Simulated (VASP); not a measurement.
Input:

```
CELL_PARAMETERS angstrom
      3.56409     0.00000    -0.07128
      0.00000     3.56409     0.00000
     -0.07128     0.00000     3.56409
ATOMIC_POSITIONS crystal
  Al 0.00000 0.00000 0.00000
  Ni 0.00000 0.50000 0.50000
  Ni 0.50000 0.00000 0.50000
  Ni 0.50000 0.50000 0.00000
```
Starting moments (μB, in the order of the record's atoms Al Ni Ni Ni): 0.0 0.3 0.3 0.3.

Calculation: PBE GGA, VASP's PBE PAW potentials (set 64) (plane waves; VASP). Run with 480 eV cut-off, 8×8×8 Γ-centred mesh, first-order Methfessel-Paxton smearing of 0.10 eV, potentials Al Ni.

**Question.** Give the stress tensor in GPa (positive for a compressed cell).

**Answer.** 
```
0.94  0.00  5.18
0.00  0.44  0.00
5.18  0.00  0.94
```
The pressure is its mean diagonal, 0.77 GPa.

The compound is Ni3Al in the L1_2 structure. This cell was strained or had an atom moved on purpose.
